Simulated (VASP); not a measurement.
An input for Quantum ESPRESSO's pw.x (written as the equivalent of a VASP run, and not itself run):

```
&CONTROL
  calculation = 'scf'
  pseudo_dir = './pseudo'
  outdir = './out'
  tprnfor = .true.
  tstress = .true.
/
&SYSTEM
  ibrav = 0
  nat = 3
  ntyp = 2
  ecutwfc = 84
  occupations = 'smearing'
  smearing = 'gaussian'
  degauss = 0.003675
  input_dft = 'pbe'
/
&ELECTRONS
  conv_thr = 7.3e-09
  electron_maxstep = 100
/
ATOMIC_SPECIES
  Li 6.940 Li.upf
  O 15.999 O.upf
CELL_PARAMETERS angstrom
     0.0000000    2.3118198    2.3118198
     2.3118198    0.0000000    2.3118198
     2.3118198    2.3118198    0.0000000
ATOMIC_POSITIONS crystal
  Li   0.2500000  0.2500000  0.2500000
  Li   0.7500000  0.7500000  0.7500000
  O   -0.0324420 -0.0324420  1.0324420
K_POINTS automatic
  10 10 10 0 0 0
```

Q: Translate this input to VASP (INCAR, KPOINTS, POSCAR, choice of POTCAR).

A: One answer among several that fit: 
### POSCAR
```
Li2O
1
    0.0000000000     2.3118198071     2.3118198071
    2.3118198071     0.0000000000     2.3118198071
    2.3118198071     2.3118198071     0.0000000000
Li O
2 1
Direct
  0.2500000000   0.2500000000   0.2500000000
  0.7500000000   0.7500000000   0.7500000000
 -0.0324419748  -0.0324419748   1.0324419748
```

**INCAR**
```
ALGO = Normal
EDIFF = 1E-7
ENCUT = 600
GGA = PE
ISIF = 2
ISMEAR = 0
LASPH = .TRUE.
LCHARG = .FALSE.
LREAL = .FALSE.
LWAVE = .FALSE.
NELM = 100
PREC = Accurate
SIGMA = 0.05
SYSTEM = Li2O
```

File KPOINTS:
```
K-points
0
G
  10 10 10
0 0 0
```

POTCAR, in this order: Li_sv O (PBE.64 set). Program: vasp_std.

What does not carry over: the potentials are each code's own (VASP's PAW set, PseudoDojo norm-conserving files in pw.x), so ENCUT and ecutwfc are chosen apart and not converted; conv_thr bounds pw.x's estimated SCF error, while EDIFF bounds the energy change between steps.

The compound is Li2O in the antifluorite structure. This cell was strained or had an atom moved on purpose.
